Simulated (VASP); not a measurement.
# VP2 (P-3m1) in VASP: further runs

The runs below take VP2 through single point, with PBEsol.

All numbers are computed with VASP 6.6.1; they aren't measurements. Logs are shortened: lines on timing, memory, paths and dates and some standing lists are left out, and cuts for length are marked.

## (1) The cell of the first run

It takes space group P-3m1 (No. 164, trigonal). The conventional cell has a = 2.957 Å, b = 2.957 Å, c = 5.169 Å, α = 90.00°, β = 90.00°, γ = 120.00°. V (site symmetry -3m) has 6 P at 2.37 Å and 6 V at 2.96 Å within 3.1 Å. Within 3.1 Å of P (site symmetry 3m) lie 3 V at 2.37 Å and 9 P at 2.54 to 2.96 Å.

## (2) Single point, PBEsol, collinear spin, ferromagnetic start

File INCAR:

```
SYSTEM = VP2
PREC     = Accurate       ! precision mode
ENCUT    = 520            ! plane-wave cutoff, eV
EDIFF    = 1E-7           ! SCF threshold, eV
ISMEAR   = -4             ! smearing method
SIGMA    = 0.1            ! smearing width, eV
LREAL    = .False.        ! projectors in reciprocal space
LASPH    = .True.         ! aspherical terms in the spheres
NELM     = 150            ! most SCF steps
ALGO     = Normal         ! electronic algorithm
ISIF     = 2              ! what is computed and relaxed
LWAVE    = .False.        ! write WAVECAR
LCHARG   = .False.        ! write CHGCAR
ISPIN    = 2              ! spin polarisation
MAGMOM   = 1 0 0          ! initial moments
LORBIT   = 11             ! projections on sites
LMAXMIX  = 4              ! l up to which the mixer works
GGA      = PS             ! functional
NBANDS   = 22             ! bands
```

File KPOINTS:

```
Automatic mesh
0
Gamma
  12 12 6
  0 0 0
```

File POSCAR:

```
VP2
1.0
    2.9574759017      0.0000000000      0.0000000000
   -1.4787379509      2.5612492619      0.0000000000
    0.0000000000      0.0000000000      5.1694660210
V P
1 2
Direct
    0.0000000000      0.0000000000      0.0000000000
    0.3333333333      0.6666666667      0.3187655515
    0.6666666667      0.3333333333      0.6812344485
```

Potentials or basis: VASP PAW PBE potentials, release 64 (V_sv, P).

Launch:

```console
cat potpaw_PBE.64/V_sv/POTCAR potpaw_PBE.64/P/POTCAR > POTCAR
mpirun -np 1 vasp_std > vasp.out
```

OUTCAR:

```text
SYSTEM = VP2
   PREC = Accurate
   ENCUT = 520
   EDIFF = 1E-7
   ISMEAR = -4
   LREAL = .False.
   LASPH = .True.
   NELM = 150
   ISIF = 2
   ISPIN = 2
   LORBIT = 11
   GGA = PS

 ion  position               nearest neighbor table
   1  0.000  0.000  0.000-   2 2.37   3 2.37   2 2.37   3 2.37   3 2.37   2 2.37
   2  0.333  0.667  0.319-   1 2.37   1 2.37   1 2.37   3 2.54   3 2.54   3 2.54
   3  0.667  0.333  0.681-   1 2.37   1 2.37   1 2.37   2 2.54   2 2.54   2 2.54

  LATTYP: Found a hexagonal cell.
 ALAT       =     2.9574759017
 C/A-ratio  =     1.7479317475

  Lattice vectors:

 A1 = (   2.9574759017,   0.0000000000,   0.0000000000)
 A2 = (  -1.4787379509,   2.5612492619,   0.0000000000)
 A3 = (   0.0000000000,   0.0000000000,   5.1694660210)

Analysis of symmetry for initial positions (statically):
=====================================================================
 Subroutine PRICEL returns:
 Original cell was already a primitive cell.

 Routine SETGRP: Setting up the symmetry group for a
 hexagonal supercell.

 Subroutine GETGRP returns: Found 12 space group operations
 (whereof 12 operations were pure point group operations)
 out of a pool of 24 trial point group operations.

The static configuration has the point symmetry D_3d.

Analysis of symmetry for dynamics (positions and initial velocities):
=====================================================================
 Subroutine PRICEL returns:
 Original cell was already a primitive cell.

 Routine SETGRP: Setting up the symmetry group for a
 hexagonal supercell.

 Subroutine GETGRP returns: Found 12 space group operations
 (whereof 12 operations were pure point group operations)
 out of a pool of 24 trial point group operations.

The dynamic configuration has the point symmetry D_3d.

Analysis of structural, dynamic, and magnetic symmetry:
=====================================================================
 Subroutine PRICEL returns:
 Original cell was already a primitive cell.

 Routine SETGRP: Setting up the symmetry group for a
 hexagonal supercell.

 Subroutine GETGRP returns: Found 12 space group operations
 (whereof 12 operations were pure point group operations)
 out of a pool of 24 trial point group operations.

The overall configuration has the point symmetry D_3d.

 Subroutine INISYM returns: Found 12 space group operations
 (whereof 12 operations are pure point group operations),
 and found     1 'primitive' translations

[... 119 lines left out ...]
  volume/ion in A,a.u.               =      13.05        88.08
  Fermi-wavevector in a.u.,A,eV,Ry     =   1.371022  2.590857 25.574901  1.879702
  Thomas-Fermi vector in A             =   2.496756
   LORBIT       =     11    0 simple, 1 ext, 2 COOP (PROOUT), +10 PAW based schemes
   GGA     = PS    functional components
   LHFCALC =     F    Hartree Fock is set to
   AEXX    =    0.0000 exact exchange contribution
   IVDW    =     0    specifies the selected vdW correction
   LEPSILON=     F    determine dielectric tensor
   LRPA    =     F    only Hartree local field effects (RPA)
 spin polarized calculation
 Fermi weights with tetrahedron method witout Bloechl corrections
  energy-cutoff  :      520.00
  volume of cell :       39.16
 maximum number of plane-waves:      1081
 NGX is ok and might be reduce to    24
   NGX = 11   NGY = 11   NGZ = 19

 number of electron      23.0000001 magnetization       0.0000948

 number of electron      23.0000001 magnetization      -0.0000473

 Free energy of the ion-electron system (eV)
  ---------------------------------------------------
  ext. energy  EPLUGINS =         0.00000000
  ---------------------------------------------------
  free energy    TOTEN  =       -22.39523537 eV

  energy without entropy =      -22.39523537  energy(sigma->0) =      -22.39523537

 E-fermi :  10.4194     XC(G=0): -12.3498

 val. band max:       10.6281465110   @ k =   0.5000   0.0000   0.1667
 cond. band min:      10.2804114729   @ k =   0.1667   0.0833   0.3333
 fundamental gap:     -0.3477350381
 Fermi energy:        10.4194304591

 spin component 1

 k-point     1 :       0.0000    0.0000    0.0000
  band No.  band energies     occupation
      1     -53.1655      1.00000
      2     -27.1366      1.00000
      3     -27.0526      1.00000
      4     -27.0526      1.00000
      5      -4.7473      1.00000
      6       0.2171      1.00000
[... 589 lines left out ...]
     21      22.1667      0.00000
     22      22.6664      0.00000

 [... further k-points ...]

 spin component 2

 k-point     1 :       0.0000    0.0000    0.0000
  band No.  band energies     occupation
      1     -53.1656      1.00000
      2     -27.1367      1.00000
      3     -27.0527      1.00000
      4     -27.0527      1.00000
      5      -4.7473      1.00000
      6       0.2171      1.00000
[... 589 lines left out ...]
     21      22.1667      0.00000
     22      22.6664      0.00000

 [... further k-points ...]
[... 5 lines left out ...]
  --------------------------------------------------------------------------------------
  -------------------------------------------------------------------------------------
  Total        0.1232127      0.1232127      0.1017830     -0.0000000     -0.0000000      0.0000000
  in kB        5.0413572      5.0413572      4.1645401     -0.0000000     -0.0000000      0.0000000
  external PRESSURE =       4.7490849 kB  Pullay stress =       0.0000000 kB

 VOLUME and BASIS-vectors are now :
 -----------------------------------------------------------------------------
  energy-cutoff  :      520.00
  volume of cell :       39.16
      direct lattice vectors                 reciprocal lattice vectors
     2.957475902  0.000000000  0.000000000     0.338126170  0.195217235  0.000000000
    -1.478737951  2.561249262  0.000000000     0.000000000  0.390434471  0.000000000
     0.000000000  0.000000000  5.169466021     0.000000000  0.000000000  0.193443577

 POSITION                                       TOTAL-FORCE (eV/Angst)
 -----------------------------------------------------------------------------------
      0.00000      0.00000      0.00000         0.000000      0.000000      0.000000
     -0.00000      1.70750      1.64785        -0.000000      0.000000      0.082137
      1.47874      0.85375      3.52162         0.000000      0.000000     -0.082137
 -----------------------------------------------------------------------------------
    total drift:                                0.000000      0.000000     -0.000000

  FREE ENERGIE OF THE ION-ELECTRON SYSTEM (eV)
  ---------------------------------------------------
  free  energy   TOTEN  =       -22.3952353712 eV

  energy  without entropy=      -22.3952353712  energy(sigma->0) =      -22.39523537

 total charge

# of ion       s       p       d       tot
------------------------------------------
    1        2.261   6.264   3.273  11.799
    2        1.066   1.365   0.000   2.431
    3        1.066   1.365   0.000   2.431
--------------------------------------------------
tot          4.393   8.994   3.273  16.660

 magnetization (x)

# of ion       s       p       d       tot
------------------------------------------
    1        0.000   0.000  -0.000  -0.000
    2       -0.000   0.000   0.000   0.000
    3       -0.000   0.000   0.000   0.000
--------------------------------------------------
tot          0.000   0.000  -0.000  -0.000
```

Wall time 80 s (1 thread of Intel Xeon Platinum 8488C (Sapphire Rapids), shared host); peak memory 0.27 GiB.

Results:

```yaml
Free_energy: -22.3952 eV
Pressure: 0.5 GPa
Largest_force: 0.082 eV/Å
Net_moment: 0.00 μB per cell
Valence_electrons_inside_the_program's_atomic_spheres: V 11.80; P 2.43
```

Forces on the atoms (eV/Å):
```
V    0.000  0.000  0.000
P    0.000  0.000  0.082
P    0.000  0.000 -0.082
```

Levels at points of the mesh, in eV from the Fermi level:
Spin up:
| k point | band 9 | band 10 | band 11 | band 12 | band 13 | band 14 |
| --- | --- | --- | --- | --- | --- | --- |
| (0.00, 0.00, 0.00) | -0.93 | -0.42 | 0.80 | 0.80 | 3.96 | 3.96 |
| (0.50, 0.00, 0.00) | -2.84 | -2.27 | -0.99 | -0.46 | 0.10 | 2.26 |
| (0.00, 0.00, 0.50) | -0.81 | -0.81 | 0.71 | 0.71 | 2.72 | 2.72 |
| (0.50, 0.00, 0.50) | -2.97 | -1.93 | -1.26 | 1.70 | 2.25 | 2.52 |
Spin down:
| k point | band 9 | band 10 | band 11 | band 12 | band 13 | band 14 |
| --- | --- | --- | --- | --- | --- | --- |
| (0.00, 0.00, 0.00) | -0.93 | -0.42 | 0.80 | 0.80 | 3.96 | 3.96 |
| (0.50, 0.00, 0.00) | -2.84 | -2.27 | -0.99 | -0.46 | 0.10 | 2.26 |
| (0.00, 0.00, 0.50) | -0.81 | -0.81 | 0.71 | 0.71 | 2.72 | 2.72 |
| (0.50, 0.00, 0.50) | -2.97 | -1.93 | -1.26 | 1.70 | 2.25 | 2.52 |

Caveat: the PAW data sets were made with another functional, which shifts forces and pressure a little.

## (3) Single point, PBEsol, collinear spin, ferromagnetic start

File INCAR:

```
SYSTEM = VP2
  PREC = Accurate
  ENCUT = 520
  EDIFF = 1E-6
  ISMEAR = -5
  SIGMA = 0.1
  LREAL = .FALSE.
  LASPH = .TRUE.
  NELM = 150
  ALGO = Normal
  ISIF = 2
  LWAVE = .FALSE.
  LCHARG = .TRUE.
  ISPIN = 2
  MAGMOM = 1 0 0
  LORBIT = 11
  LMAXMIX = 4
  GGA = PS
  LELF = .TRUE.
  LVHAR = .TRUE.
  NBANDS = 22
```

File KPOINTS:

```
Automatic mesh
0
G
  12 12 6
  0 0 0
```

POSCAR is that of step 2.

Potentials or basis: VASP PAW PBE potentials, release 64 (V_sv, P).

Launch:

```console
cat potpaw_PBE.64/V_sv/POTCAR potpaw_PBE.64/P/POTCAR > POTCAR
mpirun -np 1 vasp_std > vasp.out
```

Run time: 77 s. Hardware: 1 thread of Intel Xeon Platinum 8488C (Sapphire Rapids), shared host; peak memory 0.27 GiB.

The run converged. Its results:

```
Free energy                                           : -22.4554 eV
Pressure                                              : 0.2 GPa
Largest force                                         : 0.063 eV/Å
Net moment                                            : 0.00 μB per cell
Valence electrons inside the program's atomic spheres : V 11.80; P 2.43
```

Forces in eV/Å, atoms in the order of the input:
```
V    0.000  0.000  0.000
P    0.000  0.000  0.063
P    0.000  0.000 -0.063
```

Stress tensor (GPa, compression positive):
```
0.12 0.00 0.00
0.00 0.12 0.00
0.00 0.00 0.29
```

Levels at points of the mesh, in eV from the Fermi level:
Spin up:
```
           k point  band 7  band 8  band 9  band 10  band 11  band 12  band 13  band 14  band 15  band 16
(0.00, 0.00, 0.00)   -7.12   -0.93   -0.93    -0.42     0.80     0.80     3.96     3.96     4.39     4.39
(0.50, 0.00, 0.00)   -6.93   -4.27   -2.84    -2.27    -0.99    -0.46     0.10     2.26     2.80     4.07
(0.00, 0.00, 0.50)   -3.44   -2.86   -0.81    -0.81     0.71     0.71     2.72     2.72     3.71     6.36
(0.50, 0.00, 0.50)   -6.55   -6.29   -2.97    -1.93    -1.26     1.70     2.25     2.52     2.68     3.07
```
Spin down:
```
           k point  band 8  band 9  band 10  band 11  band 12  band 13  band 14  band 15
(0.00, 0.00, 0.00)   -0.93   -0.93    -0.42     0.80     0.80     3.96     3.96     4.39
(0.50, 0.00, 0.00)   -4.27   -2.84    -2.27    -0.99    -0.46     0.10     2.26     2.80
(0.00, 0.00, 0.50)   -2.86   -0.81    -0.81     0.71     0.71     2.72     2.72     3.71
(0.50, 0.00, 0.50)   -6.29   -2.97    -1.93    -1.26     1.70     2.25     2.52     2.68
```

Caveat: the PAW data sets were made with another functional, which shifts forces and pressure a little; tetrahedron occupations give inexact forces and stress in metals.
